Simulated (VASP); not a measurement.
Computed with PBE GGA with D3 dispersion (Becke-Johnson damping), VASP's PBE PAW potentials (set 64) (plane waves; VASP).

Input for VASP

KPOINTS:
```
Automatic mesh
0
Gamma
5 5 4
0 0 0
```

### INCAR
```
SYSTEM = PbO
PREC = Accurate; ENCUT = 580; LREAL = F
LASPH = T
EDIFF = 1E-6; NELM = 100; ALGO = Normal
LMAXMIX = 4
ISMEAR = 0; SIGMA = 0.05
GGA = PE; IVDW = 12
IBRION = 2; NSW = 60; ISIF = 3
EDIFFG = -0.02
LWAVE = F; LCHARG = F
```

**POSCAR**
```
PbO
1
    4.0210535320     0.0000000000     0.0000000000
    0.0000000000     4.0210535320    -0.0000000000
    0.0000000000     0.0000000000     5.0419707605
Pb O
2 2
Direct
  0.5000000000   1.0000000000   0.7627248172
  1.0000000000   0.5000000000   0.2372751828
  0.5000000000   0.5000000000   1.0000000000
  0.0000000000   1.0000000000   0.0000000000
```

POTCAR, in this order: Pb_d O (PBE.64 set). Program: vasp_std.

The resulting files:

File OSZICAR:
```
       N       E                     dE             d eps       ncg     rms          rms(c)
DAV:   1     0.469160505413E+03    0.46916E+03   -0.21580E+04   864   0.213E+03
DAV:   2     0.409282854990E+02   -0.42823E+03   -0.42149E+03   904   0.512E+02
DAV:   3    -0.239478035221E+02   -0.64876E+02   -0.62902E+02  1216   0.203E+02
DAV:   4    -0.261159943605E+02   -0.21682E+01   -0.21652E+01   944   0.409E+01
DAV:   5    -0.261819640361E+02   -0.65970E-01   -0.65957E-01  1240   0.724E+00    0.124E+01
DAV:   6    -0.216871355050E+02    0.44948E+01   -0.36668E+01  1360   0.457E+01    0.558E+00
DAV:   7    -0.214929063694E+02    0.19423E+00   -0.34955E+00  1104   0.142E+01    0.257E+00
DAV:   8    -0.215047352117E+02   -0.11829E-01   -0.93012E-01  1264   0.695E+00    0.140E+00
DAV:   9    -0.214668796634E+02    0.37856E-01   -0.21914E-01  1344   0.393E+00    0.279E-01
DAV:  10    -0.214692738908E+02   -0.23942E-02   -0.19783E-02  1112   0.910E-01    0.893E-02
DAV:  11    -0.214692270226E+02    0.46868E-04   -0.36641E-03  1448   0.484E-01    0.796E-02
DAV:  12    -0.214691712663E+02    0.55756E-04   -0.32717E-04  1208   0.197E-01    0.473E-02
DAV:  13    -0.214691539294E+02    0.17337E-04   -0.23567E-04  1456   0.119E-01    0.992E-03
DAV:  14    -0.214691518698E+02    0.20596E-05   -0.36995E-05  1328   0.582E-02    0.442E-03
DAV:  15    -0.214691512528E+02    0.61700E-06   -0.55367E-06  1016   0.268E-02
   1 F= -.22400260E+02 E0= -.22400260E+02  d E =-.224003E+02
       N       E                     dE             d eps       ncg     rms          rms(c)
DAV:   1    -0.214713142647E+02   -0.21624E-02   -0.82370E-02   992   0.280E+00    0.201E-01
DAV:   2    -0.214706740997E+02    0.64017E-03   -0.29100E-03  1248   0.774E-01    0.117E-01
DAV:   3    -0.214702921151E+02    0.38198E-03   -0.80361E-04  1272   0.476E-01    0.167E-02
DAV:   4    -0.214702949292E+02   -0.28141E-05   -0.14499E-04  1040   0.157E-01    0.655E-03
DAV:   5    -0.214702940248E+02    0.90445E-06   -0.78600E-06  1224   0.331E-02
   2 F= -.22400670E+02 E0= -.22400670E+02  d E =-.410348E-03
       N       E                     dE             d eps       ncg     rms          rms(c)
DAV:   1    -0.214758566418E+02   -0.55617E-02   -0.31423E-01   976   0.545E+00    0.392E-01
DAV:   2    -0.214734273130E+02    0.24293E-02   -0.11194E-02  1240   0.149E+00    0.228E-01
DAV:   3    -0.214719694364E+02    0.14579E-02   -0.29849E-03  1304   0.920E-01    0.322E-02
DAV:   4    -0.214719857077E+02   -0.16271E-04   -0.53657E-04   984   0.298E-01    0.127E-02
DAV:   5    -0.214719839386E+02    0.17691E-05   -0.32828E-05  1368   0.704E-02    0.454E-03
DAV:   6    -0.214719844354E+02   -0.49682E-06   -0.48014E-06   848   0.355E-02
   3 F= -.22400950E+02 E0= -.22400950E+02  d E =-.690356E-03
       N       E                     dE             d eps       ncg     rms          rms(c)
DAV:   1    -0.214718931509E+02    0.90788E-04   -0.24955E-03   960   0.479E-01    0.353E-02
DAV:   2    -0.214718729402E+02    0.20211E-04   -0.92447E-05  1296   0.138E-01    0.208E-02
DAV:   3    -0.214718613764E+02    0.11564E-04   -0.23491E-05  1288   0.798E-02    0.290E-03
DAV:   4    -0.214718619218E+02   -0.54540E-06   -0.40354E-06   824   0.234E-02
   4 F= -.22400953E+02 E0= -.22400953E+02  d E =-.692934E-03
```

OUTCAR:
```
------------------------ aborting loop because EDIFF is reached ----------------------------------------
 Edisp (eV)   -0.92909
  FORCE on cell =-STRESS in cart. coord.  units (eV):
  Direction    XX          YY          ZZ          XY          YZ          ZX
  --------------------------------------------------------------------------------------
  Total      -0.04008    -0.04008    -0.06985     0.00000     0.00000     0.00000
  in kB      -0.78596    -0.78596    -1.36980     0.00000     0.00000     0.00000
  external pressure =       -0.98 kB  Pullay stress =        0.00 kB
  volume of cell :       81.70
      direct lattice vectors                 reciprocal lattice vectors
     4.034745454  0.000000000  0.000000000     0.247847110  0.000000000  0.000000000
     0.000000000  4.034745454  0.000000000     0.000000000  0.247847110 -0.000000000
     0.000000000  0.000000000  5.018446530     0.000000000 -0.000000000  0.199264851
 POSITION                                       TOTAL-FORCE (eV/Angst)
 -----------------------------------------------------------------------------------
      2.01737      0.00000      3.82960        -0.000000     -0.000000     -0.018127
      0.00000      2.01737      1.18885         0.000000      0.000000      0.018127
      2.01737      2.01737      0.00000         0.000000      0.000000      0.000000
      0.00000      0.00000      0.00000         0.000000     -0.000000      0.000000
 -----------------------------------------------------------------------------------
    total drift:                                0.000000     -0.000000     -0.000000
  FREE ENERGIE OF THE ION-ELECTRON SYSTEM (eV)
  ---------------------------------------------------
  free  energy   TOTEN  =       -22.4009526970 eV

  energy  without entropy=      -22.4009526970  energy(sigma->0) =      -22.40095270

 reached required accuracy - stopping structural energy minimisation
```
(Selected blocks of OUTCAR.)

**CONTCAR**
```
PbO
   1.00000000000000
     4.0347454537712748    0.0000000000000000    0.0000000000000000
     0.0000000000000000    4.0347454537712748    0.0000000000000000
     0.0000000000000000    0.0000000000000000    5.0184465296011576
  Pb              O
     2     2
Direct
     0.5000000000000000    0.0000000000000000    0.7631041094335429
     0.0000000000000000    0.5000000000000000    0.2368958905664571
     0.5000000000000000    0.5000000000000000    0.0000000000000000
     0.0000000000000000    0.0000000000000000    0.0000000000000000
```

### OUTCAR
```
 val. band max:        4.7600768204   @ k =   0.0000   0.0000   0.0000

 cond. band min:       6.5156464746   @ k =   0.4000   0.4000   0.0000


 Fermi energy:         4.9646537745

 k-point     1 :       0.0000    0.0000    0.0000
  band No.  band energies     occupation
      1     -13.2882      2.00000
      2     -12.8518      2.00000
      3     -11.1605      2.00000
      4     -11.1605      2.00000
      5     -11.1094      2.00000
      6     -11.0748      2.00000
      7     -11.0185      2.00000
      8     -10.9545      2.00000
      9     -10.9545      2.00000
     10     -10.9539      2.00000
     11     -10.9236      2.00000
     12      -9.6256      2.00000
     13      -2.1964      2.00000
     14      -1.8126      2.00000
     15       0.7349      2.00000
     16       0.7349      2.00000
     17       3.2381      2.00000
     18       3.2570      2.00000
     19       3.2570      2.00000
     20       4.7601      2.00000
     21       7.1223      0.00000
     22      10.2903      0.00000
     23      10.3546      0.00000
     24      10.3546      0.00000

 k-point     2 :       0.2000    0.0000    0.0000
  band No.  band energies     occupation
      1     -13.2174      2.00000
      2     -12.8724      2.00000
      3     -11.1434      2.00000
      4     -11.1385      2.00000
      5     -11.0846      2.00000
      6     -11.0550      2.00000
      7     -11.0285      2.00000
      8     -10.9744      2.00000
      9     -10.9631      2.00000
     10     -10.9386      2.00000
     11     -10.8423      2.00000
     12      -9.7329      2.00000
     13      -2.3561      2.00000
     14      -1.8385      2.00000
     15       0.8984      2.00000
     16       0.9643      2.00000
     17       2.6301      2.00000
     18       3.0016      2.00000
     19       3.1283      2.00000
     20       4.7198      2.00000
     21       8.0108      0.00000
     22       8.6822      0.00000
     23      10.4386      0.00000
     24      10.5526      0.00000
...
```

Unless said otherwise, spin-orbit coupling is left out, though it shifts the bands of the heavy elements here.

The compound is PbO in the litharge structure. This run relaxes it until the forces are small, though some stress is left, with its largest component along c. The band edges are the extremes on the k-mesh, which skips the zone edge in the plane, so the true gap can be smaller. Symmetry was kept, so distortions that lower it aren't found. The start is the result of an earlier pass.
